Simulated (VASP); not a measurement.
A cell of HgSe (zinc blende) near equilibrium:

```xyz
2
Lattice="0.0000 3.1347 3.1347 3.1347 0.0000 3.1347 3.1347 3.1347 0.0000" Properties=species:S:1:pos:R:3 pbc="T T T"
Hg     0.0000     3.1347     3.1347
Se     1.5673     1.5673     1.5673
```

All values below come from PBE GGA, VASP's PBE PAW potentials (set 64) (plane waves; VASP).

```tsv
run	ΔE (meV/atom)	σxx	σyy	σzz	largest shear component, with its sign (GPa)
as it is	0.0	0.01	0.01	0.01	0.00
after one change	17.3	3.14	3.14	2.77	0.00
```
Stress is in GPa, positive when the cell is compressed.

**Question.** Which change was made?
(A) uniaxial strain of -2.0 % along y
(B) biaxial strain of -3.0 % in the xy plane
(C) uniaxial strain of -1.5 % along x
(D) uniaxial strain of +1.5 % along z

**Answer.** B, biaxial strain of -3.0 % in the xy plane

The compound is HgSe in the zinc blende structure.
